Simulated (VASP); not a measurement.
# Mo(100), as cut: electronic structure

Aim: model Mo(100) by a slab and find how far its highest filled level lies below the vacuum.

Main program and level: VASP 6.6.1; LDA; plane waves and PAW (Mo).

This is a report of a sequence of runs, with most program output left out.

## (1) The structure

The cell holds 7 atoms: 7 Mo. Cell: a = 3.150 Å, b = 3.150 Å, c = 27.450 Å, α = 90.0°, β = 90.0°, γ = 90.0°. Vacuum lies along c.

Structure file:

```cif
data_structure
_symmetry_space_group_name_H-M 'P 1'
_symmetry_Int_Tables_number 1
_cell_length_a 3.1500
_cell_length_b 3.1500
_cell_length_c 27.4500
_cell_angle_alpha 90.000
_cell_angle_beta 90.000
_cell_angle_gamma 90.000
_cell_volume 272.37
loop_
_atom_site_label
_atom_site_type_symbol
_atom_site_fract_x
_atom_site_fract_y
_atom_site_fract_z
_atom_site_occupancy
Mo1 Mo 0.00000 0.00000 0.32787 1
Mo2 Mo 0.50000 0.50000 0.38525 1
Mo3 Mo 0.00000 0.00000 0.44262 1
Mo4 Mo 0.50000 0.50000 0.50000 1
Mo5 Mo 0.00000 0.00000 0.55738 1
Mo6 Mo 0.50000 0.50000 0.61475 1
Mo7 Mo 0.00000 0.00000 0.67213 1
```

## (2) Potential and states of the slab

A static run writes the electrostatic potential without exchange and correlation (LVHAR), which is flat in the vacuum and gives the level to count from. The dipole correction cancels the field that unlike faces would set up across the vacuum.

Contents of INCAR:

```
SYSTEM = Mo
PREC = Normal
ENCUT = 300
EDIFF = 1E-06
NELM = 120
ISMEAR = -1
SIGMA = 0.1
LREAL = .FALSE.
ALGO = Fast
GGA = CA
NBANDS = 39
LORBIT = 11
LWAVE = .FALSE.
LCHARG = .TRUE.
IDIPOL = 3
LDIPOL = .TRUE.
DIPOL = 0.5 0.5 0.5
LVHAR = .TRUE.
LVACPOTAV = .TRUE.
LELF = .TRUE.
NEDOS = 1500
```

Contents of POSCAR:

```
Mo
1.0
    3.1500000000      0.0000000000      0.0000000000
    0.0000000000      3.1500000000      0.0000000000
    0.0000000000      0.0000000000     27.4500000000
Mo
7
Direct
    0.0000000000      0.0000000000      0.3278688525
    0.5000000000      0.5000000000      0.3852459016
    0.0000000000      0.0000000000      0.4426229508
    0.5000000000      0.5000000000      0.5000000000
    0.0000000000      0.0000000000      0.5573770492
    0.5000000000      0.5000000000      0.6147540984
    0.0000000000      0.0000000000      0.6721311475
```

Contents of KPOINTS:

```
Automatic mesh
0
Gamma
13 13 1
0 0 0
```

Contents of KPOINTS_OPT:

```
Line mode
14
Line-mode
Reciprocal
  0.50000000   0.50000000   0.00000000 M
  0.00000000   0.00000000   0.00000000 GAMMA

  0.00000000   0.00000000   0.00000000 GAMMA
  0.00000000   0.50000000   0.00000000 X

  0.00000000   0.50000000   0.00000000 X
  0.50000000   0.50000000   0.00000000 M
```

The projector-augmented-wave data sets are Mo (LDA family, release 64).

Command:

```sh
$ mpirun -np 2 vasp_std
```

Run time: 1.9 min. Hardware: 2 MPI ranks of AMD EPYC 7R43, shared host; peak memory 0.36 GiB; 3.8 min of CPU time.

The data set Mo keeps the semicore shell frozen, which is cheaper and a little less accurate.

Numbers from this step:

```
electronic cycles                          : 29
electrons                                  : 42
free energy (TOTEN)                        : -80.2882 eV
energy at zero smearing                    : -80.1673 eV
Fermi energy                               : 0.1936 eV
metallic                                   : yes
DOS at the Fermi level                     : 7.506 states/eV/cell
dipole moment                              : 0, 0, 0 e·Å
vacuum levels                              : 4.484, 4.484 eV
work functions of the upper and lower face : 4.290, 4.290 eV
```

The electronic bands at the labelled points (eV, zero at the Fermi level; # counts the bands kept):

```
          point    #18    #19    #20    #21    #22    #23    #24   #25
              M   0.17   0.17   1.49   1.49   1.83   1.84   2.15  2.17
0.54 of the way  -1.70  -1.14  -0.35  -0.34  -0.14  -0.02   0.77  0.98
              Γ  -0.76  -0.76  -0.58  -0.12  -0.12  -0.09  -0.09  0.29
0.54 of the way  -0.94  -0.81  -0.75  -0.56   0.45   0.46   0.59  0.60
              X  -0.70  -0.43  -0.20  -0.17   0.17   0.54   0.61  1.05
0.54 of the way  -1.17  -0.79  -0.21  -0.11   0.70   0.87   1.27  1.28
              M   0.17   0.17   1.49   1.49   1.83   1.84   2.15  2.17
```

The density of states has structure finer than the step of the table below, so its rows give means over 1 eV, whole bins alone (the curve runs from -7.78 to 8.00 eV). Peaks (eV: height): total -3.0: 11.4, -0.5: 8.77, 1.4: 13.2; Mo s -4.4: 1.55, -1.6: 0.369; Mo p -2.9: 0.709, -1.6: 1.18, 3.2: 0.481, 5.4: 0.264; Mo d -2.9: 9.29, -0.5: 6.74, 1.5: 11.1, 2.3: 10.9.

The density of states by energy, zero at the Fermi level; means over each step; values in states/eV/cell:

```
energy (eV)   total    Mo s     Mo p    Mo d
         -7  0.0892  0.0665  0.00274  3.0e-4
         -6   0.486   0.327   0.0350  0.0186
         -5    3.38   0.935    0.193    1.78
         -4    7.59    1.14    0.495    4.98
         -3    10.2   0.492    0.642    8.02
         -2    9.19   0.285    0.852    7.14
         -1    7.22   0.200    0.779    5.31
          0    7.22   0.144    0.546    5.39
          1    10.2   0.151    0.512    8.32
          2    11.4   0.126    0.383    10.1
          3    6.91   0.165    0.404    5.76
          4    3.53   0.118    0.298    2.65
          5    1.46  0.0832    0.202   0.766
          6   0.865  0.0471    0.169   0.407
          7   0.236  0.0154   0.0541  0.0917
```

The planar average of the electrostatic potential oscillates, so the rows of the table below give means over windows of 1.6 Å about each position, cut where the curve ends. Its maxima inside the range that stand out by 2 % of the span (Å: eV): 9.8: -5.74, 11.3: -6.29, 12.9: -6.20, 14.5: -6.20, 16.1: -6.29, 17.6: -5.74. Its minima: 9.0: -6.75, 10.6: -7.32, 12.1: -7.43, 13.7: -7.31, 15.3: -7.43, 16.8: -7.32, 18.4: -6.75.

Zero at the Fermi level. The planar average of the electrostatic potential by height; means over each step:

```
height (Å)  planar average of the electrostatic potential (eV)
      0.80                                                4.29
      2.40                                                4.29
      4.00                                                4.29
      5.60                                                4.26
      7.20                                                3.16
      8.80                                               -4.83
     10.40                                               -6.53
     12.00                                               -6.78
     13.60                                               -6.67
     15.20                                               -6.77
     16.80                                               -6.61
     18.40                                               -5.58
     20.00                                                2.37
     21.60                                                4.24
     23.20                                                4.29
     24.80                                                4.29
     26.40                                                4.29
```

Density of states in the PAW spheres, an atom over height of the layer and energy from the Fermi level.

Values in states/eV, 22 rows by 7 columns, each cell a mean:
```
1.17 0.60 0.82 0.50 0.82 0.60 1.17
1.74 0.42 0.61 0.43 0.61 0.42 1.74
2.05 0.59 0.44 0.69 0.44 0.59 2.05
1.47 0.68 0.46 0.73 0.46 0.68 1.47
0.97 0.80 0.78 0.87 0.78 0.80 0.97
1.14 1.05 1.28 1.26 1.28 1.05 1.14
1.17 1.22 1.22 1.18 1.22 1.22 1.17
1.09 1.35 1.08 0.95 1.08 1.35 1.09
1.06 1.63 1.27 1.34 1.27 1.63 1.06
0.97 1.67 1.50 1.42 1.50 1.67 0.97
0.82 1.28 1.17 1.01 1.17 1.28 0.82
0.46 1.08 1.25 1.13 1.25 1.08 0.46
0.33 0.99 1.23 1.14 1.23 0.99 0.33
0.20 0.67 1.01 1.06 1.01 0.67 0.20
0.09 0.32 0.52 0.55 0.52 0.32 0.09
0.04 0.12 0.15 0.13 0.15 0.12 0.04
0.02 0.06 0.08 0.08 0.08 0.06 0.02
0.01 0.03 0.06 0.07 0.06 0.03 0.01
0.01 0.02 0.04 0.05 0.04 0.02 0.01
0.00 0.00 0.01 0.01 0.01 0.00 0.00
0.00 0.00 0.00 0.00 0.00 0.00 0.00
0.00 0.00 0.00 0.00 0.00 0.00 0.00
```
Columns: height of the layer (Å) from 9 to 18.4; rows upwards: energy from the Fermi level (eV) from -7.9 to 0.5.

Force by atom:

```
atom  x (eV/Å)  y (eV/Å)  z (eV/Å)  size
 Mo1      0.00      0.00      2.21  2.21
 Mo2      0.00      0.00     -1.25  1.25
 Mo3      0.00      0.00     -0.19  0.19
 Mo4      0.00      0.00      0.00  0.00
 Mo5      0.00      0.00      0.19  0.19
 Mo6      0.00      0.00      1.25  1.25
 Mo7      0.00      0.00     -2.21  2.21
```

ELF in the ca plane at fractional y = 0.000, with atoms of Mo within 0.2 Å of it. It is the smooth field of the valence electrons, not physical close to the nuclei.

Values, 5 rows by 16 columns, each cell a mean:
```
0.09 0.05 0.16 0.35 0.08 0.10 0.37 0.11 0.07 0.35 0.17 0.04 0.09 0.05 0.01 0.03
0.20 0.21 0.34 0.45 0.26 0.29 0.47 0.30 0.26 0.45 0.35 0.21 0.20 0.09 0.02 0.09
0.28 0.33 0.42 0.43 0.40 0.42 0.45 0.42 0.40 0.44 0.42 0.33 0.28 0.12 0.02 0.00
0.15 0.14 0.28 0.44 0.18 0.22 0.46 0.23 0.18 0.43 0.29 0.14 0.15 0.07 0.02 0.07
0.07 0.02 0.11 0.31 0.04 0.06 0.32 0.06 0.03 0.30 0.11 0.02 0.07 0.04 0.01 0.05
```
Columns run along c (16.0 Å, from fractional 0.27 to 0.85 of the cell), rows up along a (3.1 Å). Atoms in or near the plane, at fractional coordinates: Mo at (0.33, 0.00), Mo at (0.44, 0.00), Mo at (0.56, 0.00), Mo at (0.67, 0.00).

Valence density in the ca plane at fractional y = 0.000, with atoms of Mo within 0.2 Å of it. It is the smooth field of the valence electrons, not physical close to the nuclei.

Values in units of 1e-1 e/Å³, 5 rows by 16 columns, each cell a mean:
```
1.4 8.4 5.2 2.7 7.0 6.1 2.6 6.1 7.0 2.7 5.2 8.4 1.4 0.1 0.0 0.0
0.8 3.1 3.1 2.5 3.3 3.2 2.5 3.2 3.3 2.5 3.1 3.1 0.8 0.1 0.0 0.0
0.6 2.0 2.5 2.4 2.5 2.5 2.4 2.5 2.5 2.4 2.5 2.0 0.6 0.1 0.0 0.0
0.9 4.5 3.8 2.6 4.2 4.0 2.6 4.0 4.2 2.6 3.8 4.5 0.9 0.1 0.0 0.0
1.6 9.8 5.4 2.6 8.0 6.7 2.6 6.7 8.0 2.6 5.4 9.8 1.6 0.1 0.0 0.0
```
Columns run along c (16.0 Å, from fractional 0.27 to 0.85 of the cell), rows up along a (3.1 Å). Atoms in or near the plane, at fractional coordinates: Mo at (0.33, 0.00), Mo at (0.44, 0.00), Mo at (0.56, 0.00), Mo at (0.67, 0.00).

Electrostatic potential energy in the ca plane at fractional y = 0.000, with atoms of Mo within 0.2 Å of it. With pseudopotentials it is smooth inside the atoms' cores, unlike the true potential.

Ten even steps from '0' (-28 eV) to '9' (4 eV), each cell a mean:
```
87410025886300036885200147884100247999999999
98632347898532357987422368986422468999999999
99876678998866688998766788998766789999999999
99988899889988899889988898899988999999999999
99888889988887889998887888899888899999999999
98754468998654568998644578987544578999999999
87421136887410147886310257985211258999999999
86310015886200026885100037874100147899999999
```
Columns run along c (16.0 Å, from fractional 0.27 to 0.85 of the cell; values clipped at the 3rd and 97th percentile), rows up along a (3.1 Å). Atoms in or near the plane, at fractional coordinates: Mo at (0.33, 0.00), Mo at (0.44, 0.00), Mo at (0.56, 0.00), Mo at (0.67, 0.00).

The map of layer states is cut here 0.5 eV above the Fermi level, so it leaves out the states above that.

The vacuum level lies 4.29 eV above the Fermi level at the upper face; both faces agree, as the slab has next to no dipole.

The program found no field-free point at its default tolerance, but its printed level agrees with the flat part of the planar average.

On this mesh the fine structure of the density of states is sampling noise, and high empty states may be cut by the number of bands.

## (3) Putting the energies together

This step: slab, LDA; plane waves and PAW (VASP 6.6.1).

Derived from the runs above.

## (4) Slab, bad settings

This step: LDA; plane waves and PAW (Mo) (VASP 6.6.1).

As a lesson, the run is repeated with a fault in its input.

Contents of INCAR:

```
SYSTEM = Mo
PREC = Normal
ENCUT = 300
EDIFF = 1E-06
NELM = 55
ISMEAR = -1
SIGMA = 0.1
LREAL = .FALSE.
ALGO = Fast
GGA = CA
NBANDS = 28
LORBIT = 11
LWAVE = .FALSE.
LCHARG = .FALSE.
KPAR = 2
IDIPOL = 3
LDIPOL = .TRUE.
DIPOL = 0.5 0.5 0.5
LVHAR = .TRUE.
LVACPOTAV = .TRUE.
IVDW = 14
```

POSCAR is that of step 2.

KPOINTS is that of step 2.

Command:

```sh
$ mpirun -np 2 vasp_std
```

The job ended after 62 s (2 MPI ranks).

The program stopped with the error in its log, at the set-up of the dispersion method that IVDW = 14 asks for.

## (5) Outcome

* work function of the clean slab: 4.29 eV

What this shows: The work function is 4.29 eV at both faces. No atom was relaxed. The cell in the plane was kept as given and was not relaxed here.

[Lines on the potential files, build, host, timing and source positions are cut from VASP's logs without a mark.]

[Logs are printed without paths, hosts, clocks, repeated set-up lines and the standing remarks that a program may print on its own settings, such as how far it seeks lower states.]

[Hosts, paths, dates, database ids (printed as entryN), source tags and the programs' standing remarks are cut or masked in the printed files.]

[Runs that stopped without an error message from VASP are left out.]

[In band tables of VASP the shares of atoms and orbitals are scaled to a sum of 1 inside the atoms' spheres.]
